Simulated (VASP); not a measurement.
VASP input:

### KPOINTS
```
Automatic mesh
0
Monkhorst-Pack
12 11 3
0 0 0
```

File POSCAR:
```
Ru
1
    1.3550000000    -2.3469290000     0.0000000000
    1.3550000000     2.3469290000     0.0000000000
    0.0000000000     0.0000000000     4.2800000000
Ru
2
Direct
  0.3333330000   0.6666670000   0.2500000000
  0.6666670000   0.3333330000   0.7500000000
```

### INCAR
```
SYSTEM = Ru
PREC = Accurate
ENCUT = 400
EDIFF = 1E-6
NELM = 100
ALGO = Normal
LREAL = .FALSE.
LASPH = .TRUE.
ISMEAR = 1
SIGMA = 0.1
GGA = PE
LMAXMIX = 4
LWAVE = .FALSE.
LCHARG = .FALSE.
ISIF = 2
```

POTCAR, in this order: Ru_pv (PBE.64 set). Program: vasp_std.

Problem. Does this input run properly? What does VASP do?

Solution. There is a fault: the mesh has unequal divisions along equivalent axes and breaks the lattice's symmetry. It is also coarser along c (3 divisions, against 7 in the sound run) and isn't centred on Γ in the plane, so the shifts below can't be laid to the unequal divisions alone. The run ends without an error. Against the sound run, the energy per atom (σ→0) rises by 0.057 eV/atom; the pressure increases by 0.78 GPa.

**standard output**
```
 POSCAR found type information on POSCAR Ru
 POSCAR found :  1 types and       2 ions
 Reading from existing POTCAR
 Reading from existing POTCAR
 LDA part: xc-table for (Slater+PW92), standard interpolation

 -----------------------------------------------------------------------------
|                                                                             |
|           W    W    AA    RRRRR   N    N  II  N    N   GGGG   !!!           |
|           W    W   A  A   R    R  NN   N  II  NN   N  G    G  !!!           |
|           W    W  A    A  R    R  N N  N  II  N N  N  G       !!!           |
|           W WW W  AAAAAA  RRRRR   N  N N  II  N  N N  G  GGG   !            |
|           WW  WW  A    A  R   R   N   NN  II  N   NN  G    G                |
|           W    W  A    A  R    R  N    N  II  N    N   GGGG   !!!           |
|                                                                             |
|     Your reciprocal lattice and k-lattice belong to different lattice       |
|     classes:                                                                |
|                                                                             |
|        The reciprocal lattice is hexagonal,                                 |
|        whereas your k-lattice is simple monoclinic.                         |
|                                                                             |
|     Results are often still useful ...                                      |
|                                                                             |
 -----------------------------------------------------------------------------

 POSCAR, INCAR and KPOINTS ok, starting setup
 WAVECAR not read
 entering main loop
       N       E                     dE             d eps       ncg     rms          rms(c)
DAV:   1     0.246698745822E+03    0.24670E+03   -0.15891E+04  4776   0.143E+03
DAV:   2    -0.140119216850E+02   -0.26071E+03   -0.25564E+03  5074   0.447E+02
DAV:   3    -0.196315129524E+02   -0.56196E+01   -0.54850E+01  5016   0.707E+01
DAV:   4    -0.196863928726E+02   -0.54880E-01   -0.54694E-01  5950   0.638E+00
DAV:   5    -0.196872366443E+02   -0.84377E-03   -0.84374E-03  5192   0.670E-01    0.177E+01
DAV:   6    -0.184501428870E+02    0.12371E+01   -0.33356E+00  4804   0.190E+01    0.478E+00
DAV:   7    -0.183653216378E+02    0.84821E-01   -0.29115E-01  4920   0.498E+00    0.116E+00
DAV:   8    -0.183576264614E+02    0.76952E-02   -0.83737E-03  4876   0.109E+00    0.362E-01
DAV:   9    -0.183573448433E+02    0.28162E-03   -0.76056E-04  6214   0.296E-01    0.455E-02
DAV:  10    -0.183573579737E+02   -0.13130E-04   -0.33512E-05  5760   0.517E-02    0.919E-03
DAV:  11    -0.183573576114E+02    0.36235E-06   -0.22833E-06  3552   0.148E-02
   1 F= -.18357358E+02 E0= -.18357621E+02  d E =0.789636E-03
```

File OUTCAR:
```
------------------------ aborting loop because EDIFF is reached ----------------------------------------
  FORCE on cell =-STRESS in cart. coord.  units (eV):
  Direction    XX          YY          ZZ          XY          YZ          ZX
  --------------------------------------------------------------------------------------
  Total        0.5479785      0.5479786      0.5768957      0.0000000     -0.0000000      0.0000000
  in kB       32.2523294     32.2523336     33.9543062      0.0000000     -0.0000000      0.0000000
  external PRESSURE =      32.8196564 kB  Pullay stress =       0.0000000 kB
  volume of cell :       27.22
      direct lattice vectors                 reciprocal lattice vectors
     1.355000000 -2.346929000  0.000000000     0.369003690 -0.213044366  0.000000000
     1.355000000  2.346929000  0.000000000     0.369003690  0.213044366  0.000000000
     0.000000000  0.000000000  4.280000000     0.000000000  0.000000000  0.233644860
 POSITION                                       TOTAL-FORCE (eV/Angst)
 -----------------------------------------------------------------------------------
      1.35500      0.78231      1.07000         0.000000     -0.000000      0.000000
      1.35500     -0.78231      3.21000        -0.000000      0.000000      0.000000
 -----------------------------------------------------------------------------------
    total drift:                               -0.000000      0.000510      0.000000
  FREE ENERGIE OF THE ION-ELECTRON SYSTEM (eV)
  ---------------------------------------------------
  free  energy   TOTEN  =       -18.3573576114 eV

  energy  without entropy=      -18.3581472478  energy(sigma->0) =      -18.35762082
```
(Selected blocks of OUTCAR.)

To mend it, correct KPOINTS.
### KPOINTS
```
Automatic mesh
0
Gamma
12 12 7
0 0 0
```
The mended run (PBE GGA, plane waves, VASP's PBE PAW potentials (set 64)) converges, and its OSZICAR ends with
```
   1 F= -.18470658E+02 E0= -.18470652E+02  d E =-.174600E-04
```

The compound is Ru in the hcp structure. The cell was not relaxed at this level.
